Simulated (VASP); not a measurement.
A cell of KF (rock salt) near equilibrium:

```yaml
crystal:
  lattice:
    - [0.00000, 2.65578, 2.65578]
    - [2.65578, 0.00000, 2.65578]
    - [2.65578, 2.65578, 0.00000]
  atoms:
    - { symbol: K, position: [0.00000, 0.00000, 0.00000] }
    - { symbol: F, position: [0.50000, 0.50000, 0.50000] }
```

These are PBEsol GGA, VASP's PBE PAW potentials (set 64) (plane waves; VASP) values and carry that method's errors.

```json
[
 {"run": "as it is", "ΔE (meV/atom)": "0.0", "σxx": "-0.06", "σyy": "-0.06", "σzz": "-0.06", "largest shear component, with its sign (GPa)": "0.00", "gap (eV)": "6.12"},
 {"run": "after one change", "ΔE (meV/atom)": "1.1", "σxx": "-0.99", "σyy": "-0.99", "σzz": "-0.99", "largest shear component, with its sign (GPa)": "0.00", "gap (eV)": "5.97"}
]
```
Stress is in GPa, positive when the cell is compressed; gaps are those on the k-mesh, and 0.00 means metallic.

**Question.** Name the change that produced these shifts.
A) uniaxial strain of +2.0 % along x
B) isotropic strain of +1.0 %
C) shear strain γ_yz = -0.5 %
D) biaxial strain of -0.5 % in the xz plane

**Answer.** B, isotropic strain of +1.0 %

The compound is KF in the rock salt structure.
